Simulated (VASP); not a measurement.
Level of theory: optB88-vdW, VASP's PBE PAW potentials (set 64) (plane waves; VASP 6.6.1).

The input files of a VASP run:

**POSCAR**
```
Ni3Fe
1
    3.5337552050     0.0000000000     0.0000000000
    0.0000000000     3.5337552050     0.0000000000
    0.0000000000     0.0000000000     3.5337552050
Fe Ni
1 3
Direct
  0.0000000000   0.0000000000   0.0000000000
  0.0000000000   0.5000000000   0.5000000000
  0.5000000000   0.0000000000   0.5000000000
  0.5000000000   0.5000000000   0.0000000000
```

INCAR:
```
! general
SYSTEM   = Ni3Fe
PREC     = Accurate
ENCUT    = 520
LREAL    = F
LASPH    = T
ICHARG   = 11

! electronic loop
EDIFF    = 1E-7
NELM     = 100
ALGO     = Normal
LMAXMIX  = 4

! smearing
ISMEAR   = 0
SIGMA    = 0.05

! functional
GGA      = BO
LUSE_VDW = T
AGGAC    = 0.0
PARAM1   = 0.1833333333
PARAM2   = 0.22

! spin
ISPIN    = 2
MAGMOM   = 2.8 3*0.6

! output
LWAVE    = F
LCHARG   = F
LORBIT   = 11
```

KPOINTS:
```
k-points along high-symmetry lines
15
Line-mode
Reciprocal
  0.000000   0.000000   0.000000 ! GAMMA
  0.000000   0.500000   0.000000 ! X

  0.000000   0.500000   0.000000 ! X
  0.500000   0.500000   0.000000 ! M

  0.500000   0.500000   0.000000 ! M
  0.000000   0.000000   0.000000 ! GAMMA

  0.000000   0.000000   0.000000 ! GAMMA
  0.500000   0.500000   0.500000 ! R

  0.500000   0.500000   0.500000 ! R
  0.000000   0.500000   0.000000 ! X

  0.500000   0.500000   0.500000 ! R
  0.500000   0.500000   0.000000 ! M
```

POTCAR, in this order: Fe Ni (PBE.64 set). Program: vasp_std. Read from the step before: CHGCAR.

Output of the run:

OSZICAR:
```
       N       E                     dE             d eps       ncg     rms          rms(c)
DAV:   1     0.249123093622E+03    0.24912E+03   -0.17847E+04  9176   0.217E+03
DAV:   2     0.799542188466E+00   -0.24832E+03   -0.23994E+03  9104   0.368E+02
DAV:   3    -0.120737519970E+02   -0.12873E+02   -0.12176E+02  9250   0.115E+02
DAV:   4    -0.122516786814E+02   -0.17793E+00   -0.17739E+00 10082   0.135E+01
DAV:   5    -0.122571401129E+02   -0.54614E-02   -0.54609E-02 12561   0.181E+00
DAV:   6    -0.122572530548E+02   -0.11294E-03   -0.11294E-03 10666   0.253E-01
DAV:   7    -0.122572557925E+02   -0.27376E-05   -0.27378E-05 12763   0.347E-02
DAV:   8    -0.122572558404E+02   -0.47950E-07   -0.47680E-07  7988   0.434E-03
   1 F= -.12257256E+02 E0= -.12254648E+02  d E =-.521602E-02  mag=     4.5795
```

### OUTCAR
```



 magnetization (x)

# of ion       s       p       d       tot
------------------------------------------
    1        0.009   0.005   2.818   2.832
    2       -0.019  -0.035   0.704   0.650
    3       -0.019  -0.035   0.704   0.650
    4       -0.019  -0.035   0.704   0.650
--------------------------------------------------
tot         -0.047  -0.099   4.929   4.783
```
(Selected blocks of OUTCAR.)

OUTCAR:
```
 val. band max:        8.5768492744   @ k =   0.4643   0.4643   0.4643

 cond. band min:       8.5776900681   @ k =   0.1786   0.1786   0.0000



 spin component 1

 k-point     1 :       0.0000    0.0000    0.0000
  band No.  band energies     occupation
      1      -0.5085      1.00000
      2       3.2843      1.00000
      3       3.2843      1.00000
      4       3.9070      1.00000
      5       4.0010      1.00000
      6       4.0010      1.00000
      7       4.0010      1.00000
      8       5.8717      1.00000
      9       5.8717      1.00000
     10       5.8717      1.00000
     11       6.9142      1.00000
     12       6.9142      1.00000
     13       7.7213      1.00000
     14       7.7213      1.00000
     15       7.7671      1.00000
     16       7.8766      1.00000
     17       7.8766      1.00000
     18       7.8766      1.00000
     19       7.9650      1.00000
     20       7.9650      1.00000
     21       7.9650      1.00000
     22      10.8870      0.00000
     23      10.8870      0.00000
     24      10.8870      0.00000
     25      17.5227      0.00000

 k-point     2 :       0.0000    0.0357    0.0000
  band No.  band energies     occupation
      1      -0.4918      1.00000
      2       3.2900      1.00000
      3       3.2923      1.00000
      4       3.9132      1.00000
      5       4.0060      1.00000
      6       4.0068      1.00000
      7       4.0068      1.00000
      8       5.8657      1.00000
      9       5.8763      1.00000
     10       5.8763      1.00000
     11       6.9080      1.00000
     12       6.9162      1.00000
     13       7.7137      1.00000
     14       7.7177      1.00000
     15       7.7617      1.00000
     16       7.8479      1.00000
     17       7.8479      1.00000
     18       7.8766      1.00000
     19       7.9439      1.00000
     20       7.9439      1.00000
     21       7.9650      1.00000
     22      10.7914      0.00000
...
```

The density is held fixed in this step, so its total energy and stress have no physical meaning. The occupations and the printed moments are summed over the k-points of the path alone, not over a uniform mesh, so the moments aren't those of the bulk ground state. The compound is a metal: the printed band edges are only the levels next to the Fermi level, not the edges of a gap.

The compound is Ni3Fe in the L1_2 structure. It was relaxed first.
